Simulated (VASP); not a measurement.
Energy against volume of TlCl (CsCl type). Method: MS2 meta-GGA, VASP's PBE PAW potentials (set 64) (plane waves; VASP 6.6.1). Settings: 520 eV cut-off, 7×7×7 Γ-centred mesh, Gaussian smearing of 0.050 eV, potentials Tl_d Cl.

```csv
V (Å³/atom),E (eV/atom)
26.835,4.35750
27.665,4.35479
28.495,4.35655
29.325,4.36200
```

**Question.** Fit these four points and predict the energy of the run at 26.005 Å³/atom.

**Answer.** A cubic in V^(−2/3), the third-order Birch-Murnaghan form, passes through the four points with V0 = 27.73 Å³/atom and B0 = 28 GPa, and gives 4.3656 eV/atom there. The run gave 4.3655 eV/atom, -0.1 meV/atom from the fit; all five points give B0 = 28 GPa.

The compound is TlCl in the CsCl type structure. It was relaxed first.
